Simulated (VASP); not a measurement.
VASP runs on YB2 (a trial cell in the MoSi2 structure, space group I4/mmm) share one base input (PBE GGA, plane waves, VASP's PBE PAW potentials (set 64)) and change the settings named in each case.

File POSCAR:
```
YB2
1
   -1.7197010000     1.7197010000     4.2090420000
    1.7197010000    -1.7197010000     4.2090420000
    1.7197010000     1.7197010000    -4.2090420000
Y B
1 2
Direct
  0.0000000000   0.0000000000   0.0000000000
  0.3353000000   0.3353000000   0.0000000000
  0.6647000000   0.6647000000   0.0000000000
```

File KPOINTS:
```
Automatic mesh
0
Gamma
11 11 11
0 0 0
```

### INCAR
```
SYSTEM = YB2
PREC = Accurate; ENCUT = 520; LREAL = F
LASPH = T
EDIFF = 1E-6; NELM = 100; ALGO = Normal
LMAXMIX = 4
ISMEAR = 1; SIGMA = 0.1
GGA = PE
ISIF = 2
LWAVE = F; LCHARG = F
```

POTCAR, in this order: Y_sv B (PBE.64 set). Program: vasp_std.

| change | E(σ→0) (eV/atom) | pressure (GPa) | plane waves |
|---|---|---|---|
| base run | -5.2672 | -8.32 | 1358 |
| ENCUT = 275 | ? | ? | ? |
| ENCUT = 325 | ? | ? | ? |
| ENCUT = 375 | -5.2668 | -8.39 | 849 |
| ENCUT = 400 | -5.2670 | -8.35 | 921 |
| ENCUT = 475 | -5.2672 | -8.32 | 1203 |
| ENCUT = 575 | -5.2674 | -8.32 | 1621 |
| ENCUT = 675 | -5.2676 | -8.30 | 2002 |

Q: What belongs in the gaps?

A: 
- ENCUT = 325, E(σ→0) (eV/atom): -5.2659
- ENCUT = 325, pressure (GPa): -8.61
- ENCUT = 325, plane waves: 676
- ENCUT = 275, E(σ→0) (eV/atom): -5.2597
- ENCUT = 275, pressure (GPa): -9.39
- ENCUT = 275, plane waves: 543

The pressure carries a Pulay error in the rows ENCUT = 275; ENCUT = 325; ENCUT = 375; ENCUT = 400, shrinking as the cutoff rises; from ENCUT = 475 to 575 the pressure stays at -8.32 GPa, and at 675 it is -8.30 GPa.

The structure was generated: YB2 was put into the MoSi2 type (I4/mmm), which need not be its known phase. The cell was not relaxed at this level. The electron count is odd and the run is not spin-polarised, which forces a metal.
